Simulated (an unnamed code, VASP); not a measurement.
# AgAu (Au-Ag-Ag-Au stack, (111) layers) in two plane-wave programs, part 2 of 2

Aim: how closely do two programs agree when they are given the same cell, functional and k mesh? Of the first pair: The structure shown is the start of the unnamed-code relaxation below; VASP solves that cell, so the two are compared at the walk's first step.

VASP 6.6.1 and the unnamed code.

So far. Step 3 (VASP: single point, PBEsol, start cell, pair 1): The run ends at a pressure of -1.65 GPa, with forces up to 0.16 eV/Å.

**4. Side by side**

Known differences besides the potentials themselves: the unnamed code cuts the interaction across the vacuum, VASP repeats the sheet with a dipole correction (LDIPOL); the data sets hold 76 valence electrons in the unnamed code (on its PAW soft_1 files) and 44 in VASP; the cutoff is 420 eV in the unnamed code and 400 eV in VASP; the unnamed code makes its cores anew for this functional, VASP keeps those of its PBE data sets. Total energies have different zeros and are not compared.

Forces (eV/Å; atoms numbered as in POSCAR):

```tsv
atom	unnamed code x, y, z	VASP x, y, z
Au1	0.000, 0.000, 0.141	0.000, 0.000, 0.147
Au2	0.000, 0.000, -0.141	0.000, 0.000, -0.147
Ag3	0.000, 0.000, 0.159	0.000, 0.000, 0.158
Ag4	0.000, 0.000, -0.159	0.000, 0.000, -0.158
```

The forces differ by 2.7 meV/Å r.m.s., which is 3.1 % of the r.m.s. force of 0.088 eV/Å (both taken over all components). Where the cell holds vacuum, a pressure given here is an average over it and none of the material.

**5. The unnamed code: relaxation, PBEsol**

This run makes the geometry at which the two programs are then compared.

The structure compared here is the end of the unnamed-code relaxation.

This is the run of step 2 again, met here at its other cell.

**6. VASP: single point, PBEsol, relaxed cell, pair 2**

The same cell, functional, mesh and smearing now go to VASP, with its own data sets.

INCAR reads:

```
SYSTEM = AgAu
PREC = Accurate
ENCUT = 400
EDIFF = 1E-06
NELM = 120
ISMEAR = 0
SIGMA = 0.1
LREAL = .FALSE.
ALGO = Normal
GGA = PS
NBANDS = 28
LASPH = .TRUE.
LORBIT = 11
LWAVE = .FALSE.
LCHARG = .FALSE.
ISIF = 2
LDIPOL = .TRUE.
IDIPOL = 3
DIPOL = 0.5 0.5 0.238
LVHAR = .TRUE.
GGA_COMPAT = .FALSE.
NELMDL = -8
KPAR = 2
```

POSCAR reads:

```
AgAu
1.0
    2.8002416218     -0.0000027951      0.0000000000
   -1.4001183903      2.4250817787      0.0000000000
    0.0000000000      0.0000000000     37.9681770654
Au Ag
2 2
Direct
    0.0000000000      0.0000000000      0.1430041304
    0.0000000000      0.0000000000      0.3332918469
    0.3333333333      0.6666666667      0.2071014940
    0.6666666667      0.3333333333      0.2691944833
```

KPOINTS reads:

```
Automatic mesh
0
Gamma
12 12 1
0 0 0
```

PAW data sets: Au and Ag (PBE family, release 64).

Run with:

```console
mpirun -np 2 vasp_std
```

Numbers of over 12 decimals in the logs are rounded to 6 here.

Output:

```text
[banner, memory and clock lines left out]
running    2 mpi-ranks, on    1 nodes
[...]
[... a notice as in an earlier step ...]

 LDA part: xc-table for (Slater+PW92), standard interpolation
 POSCAR, INCAR and KPOINTS ok, starting setup
[...]
entering main loop
       N       E                     dE             d eps       ncg     rms          rms(c)
DAV:   1     0.267617041738E+03    0.26762E+03   -0.16360E+04  1108   0.104E+03
DAV:   2    -0.371732714642E+01   -0.27133E+03   -0.26265E+03  1396   0.243E+02
DAV:   3    -0.150369175678E+02   -0.11320E+02   -0.11010E+02  1200   0.511E+01
DAV:   4    -0.152290191826E+02   -0.19210E+00   -0.19149E+00  1280   0.661E+00
[...]
DAV:  18    -0.138350597734E+02   -0.58069E-05   -0.54634E-07   784   0.594E-03    0.116E-03
DAV:  19    -0.138350774547E+02   -0.17681E-04   -0.49519E-06   888   0.660E-03    0.661E-04
DAV:  20    -0.138350784409E+02   -0.98615E-06   -0.15926E-07   760   0.146E-03
   1 F= -.13835078E+02 E0= -.13824177E+02  d E =-.218022E-01
```

From OUTCAR (step 6):

```text
  Total       -0.1691485     -0.1691485     -0.1665845      0.0000000      0.0000000     -0.0000000
  in kB       -1.0510837     -1.0510837     -1.0351510      0.0000000      0.0000000     -0.0000000
  external PRESSURE =      -1.0457728 kB  Pullay stress =       0.0000000 kB

 POSITION                                       TOTAL-FORCE (eV/Angst)
 -----------------------------------------------------------------------------------
      0.00000      0.00000      5.42961        -0.000000     -0.000000      0.006954
      0.00000      0.00000     12.65448         0.000000      0.000000     -0.006954
      0.00000      1.61672      7.86327        -0.000000      0.000000      0.001756
      1.40012      0.80836     10.22082         0.000000     -0.000000     -0.001756
 -----------------------------------------------------------------------------------
    total drift:                                0.000000      0.000000     -0.000067

  FREE ENERGIE OF THE ION-ELECTRON SYSTEM (eV)
  ---------------------------------------------------
  free  energy   TOTEN  =       -13.8350784409 eV

  energy  without entropy=      -13.8132762461  energy(sigma->0) =      -13.82417734

[... 1 part as in an earlier step ...]

[... 2 further parts left out ...]
[key lines of the parts left out:]
E-fermi :  -1.4676
```

The run ends at a pressure of -0.10 GPa, with forces up to 0.0070 eV/Å.

**7. Comparison**

What differs besides the data sets and the points named for the pairs above, as far as they apply: the data sets hold 76 valence electrons in the unnamed code (on its PAW soft_1 files) and 44 in VASP. Total energies have different zeros and are not compared.

The largest component of a force difference here is 7 meV/Å. Where the cell holds vacuum, a pressure given here is an average over it and none of the material.

**8. The unnamed code: relaxation, PBEsol**

This run makes the geometry at which the two programs are then compared.

The structure compared here is the end of the unnamed-code relaxation.

input.yaml reads:

```yaml
crystal:
  lattice:
    - [2.8002416218, -2.7951e-06, 0.0]
    - [-1.4001183903, 2.4250817787, 0.0]
    - [0.0, 0.0, 37.9681770654]
  atoms:
    - { symbol: Au, position: [0.0, 0.0, 0.1430041304] }
    - { symbol: Ag, position: [0.3333333333, 0.6666666667, 0.207101494] }
    - { symbol: Ag, position: [0.6666666667, 0.3333333333, 0.2691944833] }
    - { symbol: Au, position: [0.0, 0.0, 0.3332918469] }
  periodic: [true, true, false]
kpoints:
  mp_grid: { grid: [12, 12, 1] }
hamiltonian:
  xc: pbesol
  pseudopotentials: { kind: paw, paw: { folder: soft_1 }, xc_functional: pbe }
scf:
  occupations: { method: methfessel_paxton, width: 0.2 }
output:
  forces: true
  stress: true
  eigenvalues: true
relax:
  adjacent_minimum: "off"
  f_tol: 0.001
  max_steps: 60
  cell: { stress_2d_tol: 0.002 }
```

Run with:

```console
dft run input.yaml --threads 4 --pin off --max-ram 12288MiB --backend cpu --events-out ev --progress --plain --runs-dir out
```

Output:

```text
[...]
Crystal: 4 atoms, lattice volume = 257.835 Å³
Basis set: ecut = 420 eV, 5095 PW (Γ), exchange–correlation on 40×40×512 points (8 copies of the dense FFT grid, shifted against one another)
Bands: 46, of which v1, the nominal top of the filled ones, is band 38 counted from 1 (37 counted from 0)
Symmetry: 12 space group operations
[...]
k-points: 19 of 144
[...]
cell:  # Å, volume = 258.0891 Å³
    - [2.801623, -2.7964627134109545e-6, 0]
    - [-1.400809, 2.426278, 0]
    - [0, 0, 37.9681770654]
  atoms:
    - { symbol: Au, position: [1.3568932146226761e-19, 1.3568932146226692e-19, 0.143139] }
    - { symbol: Ag, position: [0.333333, 0.666667, 0.207135] }
    - { symbol: Ag, position: [0.666667, 0.333333, 0.269161] }
    - { symbol: Au, position: [-1.3568932146226725e-19, -1.3568932146226692e-19, 0.333157] }
[key lines of the parts left out:]
SCF converged after 8 iterations
Free energy (F): -41061.644595 eV
Fermi energy:    -5.157472 eV
P = ½ c Tr σ = -0.0002 N/m
```

Elapsed: 25 s, on 4 threads of Arm Neoverse V2, shared host; peak memory 0.73 GiB.

**9. VASP: single point, PBEsol, relaxed cell, pair 3**

The same cell, functional, mesh and smearing now go to VASP, with its own data sets.

Changes to INCAR since step 6:

```diff
@@ -5,4 +5,4 @@
 NELM = 120
-ISMEAR = 0
-SIGMA = 0.1
+ISMEAR = 1
+SIGMA = 0.2
 LREAL = .FALSE.
```

POSCAR reads:

```
AgAu
1.0
    2.8016228175     -0.0000027965      0.0000000000
   -1.4008089869      2.4262779300      0.0000000000
    0.0000000000      0.0000000000     37.9681770654
Au Ag
2 2
Direct
    0.0000000000      0.0000000000      0.1431393384
    0.0000000000      0.0000000000      0.3331566389
    0.3333333333      0.6666666667      0.2071352857
    0.6666666667      0.3333333333      0.2691606916
```

KPOINTS is that of step 6.

Run with:

```console
mpirun -np 2 vasp_std
```

Output:

```text
[... set-up lines as in an earlier step ...]
 entering main loop
       N       E                     dE             d eps       ncg     rms          rms(c)
DAV:   1     0.265813897206E+03    0.26581E+03   -0.16290E+04  1100   0.104E+03
DAV:   2    -0.370752863646E+01   -0.26952E+03   -0.26063E+03  1384   0.242E+02
DAV:   3    -0.150506003975E+02   -0.11343E+02   -0.11002E+02  1192   0.515E+01
DAV:   4    -0.152257828024E+02   -0.17518E+00   -0.17487E+00  1316   0.663E+00
[...]
DAV:  18    -0.138340052104E+02   -0.40566E-05   -0.44698E-07   776   0.616E-03    0.109E-03
DAV:  19    -0.138340220893E+02   -0.16879E-04   -0.50898E-06   876   0.668E-03    0.786E-04
DAV:  20    -0.138340226376E+02   -0.54832E-06   -0.94643E-08   740   0.152E-03
   1 F= -.13834023E+02 E0= -.13827325E+02  d E =-.200926E-01
```

OUTCAR, selected parts (step 9):

```text
  Total       -0.1793332     -0.1793332     -0.1699310     -0.0000000     -0.0000000      0.0000000
  in kB       -1.1132725     -1.1132725     -1.0549051     -0.0000000     -0.0000000      0.0000000
  external PRESSURE =      -1.0938167 kB  Pullay stress =       0.0000000 kB

 POSITION                                       TOTAL-FORCE (eV/Angst)
 -----------------------------------------------------------------------------------
      0.00000      0.00000      5.43474         0.000000     -0.000000      0.007299
      0.00000      0.00000     12.64935        -0.000000      0.000000     -0.007299
      0.00000      1.61752      7.86455         0.000000      0.000000      0.001953
      1.40081      0.80876     10.21954        -0.000000     -0.000000     -0.001953
 -----------------------------------------------------------------------------------
    total drift:                                0.000000      0.000000     -0.000071

  FREE ENERGIE OF THE ION-ELECTRON SYSTEM (eV)
  ---------------------------------------------------
  free  energy   TOTEN  =       -13.8340226376 eV

  energy  without entropy=      -13.8139300248  energy(sigma->0) =      -13.82732510

[... 1 part as in an earlier step ...]

[... 2 further parts left out ...]
[key lines of the parts left out:]
E-fermi :  -1.4656
```

The run ends at a pressure of -0.11 GPa, with forces up to 0.0073 eV/Å.

**10. Side by side**

What differs besides the data sets and the points named for the pairs above, as far as they apply: the data sets hold 76 valence electrons in the unnamed code (on its PAW soft_1 files) and 44 in VASP. Total energies have different zeros and are not compared.

The largest component of a force difference here is 7 meV/Å. Where the cell holds vacuum, a pressure given here is an average over it and none of the material.

**11. Outcome**

| Quantity | Value |
| --- | --- |
| r.m.s. force difference (single point, PBEsol, start cell, pair 1) | 2.7 meV/Å |
| r.m.s. force difference (single point, PBEsol, relaxed cell, pair 2) | 3.1 meV/Å |
| r.m.s. force difference (single point, PBEsol, relaxed cell, pair 3) | 3.1 meV/Å |

**Reading.** The r.m.s. force difference is 3.1 meV/Å (single point, PBEsol, relaxed cell, pair 3), within the 12 meV/Å picked in this series as the mark of a large difference. The data sets hold unlike numbers of valence electrons (76 in the unnamed code and 44 in VASP), so part of the differences may come from the potentials. 2 further pairs of this series are not shown here. Such differences can come from data sets, numerical settings and the points named under the comparisons, not from the functional's error against experiment.

[Lines on the potential files, build, host, timing and source positions are cut from VASP's logs without a mark.]

[Logs are printed without paths, hosts, clocks, repeated set-up lines and the standing remarks that a program may print on its own settings, such as how far it seeks lower states.]

[Hosts, paths, dates, database ids (printed as entryN), source tags and the programs' standing remarks are cut or masked in the printed files.]

[VASP runs that did not converge can be left out without a line of their own.]
